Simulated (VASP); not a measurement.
A convergence study with VASP on Zr (hcp): a few settings are varied, all else stays as given below, so the limit is that of these other settings. The cell's lengths are 1 % over those of the tabulated start and one atom is moved, so it is off equilibrium.

```yaml
crystal:
  lattice:
    - [1.63115, -2.82524, 0.00000]
    - [1.63115, 2.82524, 0.00000]
    - [0.00000, 0.00000, 5.20150]
  atoms:
    - { symbol: Zr, position: [0.33333, 0.66667, 0.25000] }
    - { symbol: Zr, position: [0.68524, 0.35191, 0.75000] }
```

Computed with LDA (Ceperley-Alder, Perdew-Zunger), VASP's LDA PAW potentials (set 64) (plane waves; VASP). The last row used: ADDGRID = .TRUE., 500 eV cut-off, 14×14×8 Γ-centred mesh, first-order Methfessel-Paxton smearing of 0.10 eV, potentials Zr_sv.

```
setting                                         E (eV/atom)  pressure (GPa)  largest force (eV/Å)  plane waves
----------------------------------------------  -----------  --------------  --------------------  -----------
ADDGRID = unset, ENCUT = 200, PREC = Low            -9.1724          -22.94                 0.045          318
ADDGRID = unset, ENCUT = 200, PREC = Normal         -9.1725          -22.94                 0.045          318
ADDGRID = .TRUE., ENCUT = 200, PREC = Normal        -9.1725          -22.94                 0.045          318
ADDGRID = .TRUE., ENCUT = 200, PREC = Accurate      -9.1751          -22.95                 0.045          318
ADDGRID = unset, ENCUT = 300, PREC = Low                  ?           -8.93                 0.041          580
ADDGRID = unset, ENCUT = 300, PREC = Normal         -9.2245           -8.93                 0.042          580
ADDGRID = .TRUE., ENCUT = 300, PREC = Normal        -9.2245           -8.93                 0.042          580
ADDGRID = .TRUE., ENCUT = 300, PREC = Accurate      -9.2245           -8.93                 0.042          580
ADDGRID = unset, ENCUT = 400, PREC = Low                  ?           -8.52                 0.041          892
ADDGRID = unset, ENCUT = 400, PREC = Normal         -9.2301           -8.52                 0.041          892
ADDGRID = .TRUE., ENCUT = 400, PREC = Normal        -9.2301           -8.52                 0.041          892
ADDGRID = .TRUE., ENCUT = 400, PREC = Accurate      -9.2301           -8.52                 0.041          892
ADDGRID = unset, ENCUT = 500, PREC = Low            -9.2309           -8.31                 0.041         1236
ADDGRID = unset, ENCUT = 500, PREC = Normal         -9.2310           -8.32                 0.042         1236
ADDGRID = .TRUE., ENCUT = 500, PREC = Normal        -9.2310           -8.32                 0.042         1236
ADDGRID = .TRUE., ENCUT = 500, PREC = Accurate      -9.2310           -8.32                 0.042         1236
```

Problem. Some entries are withheld; supply them.

Solution. 
- ADDGRID = unset, ENCUT = 300, PREC = Low, E (eV/atom): -9.2243
- ADDGRID = unset, ENCUT = 400, PREC = Low, E (eV/atom): -9.2299

Left out are rungs that failed or repeat a setting and relaxations that didn't move; long series are thinned to 24 rows.

The compound is Zr in the hcp structure. The cell was not relaxed at this level, it is distorted from the ideal structure.
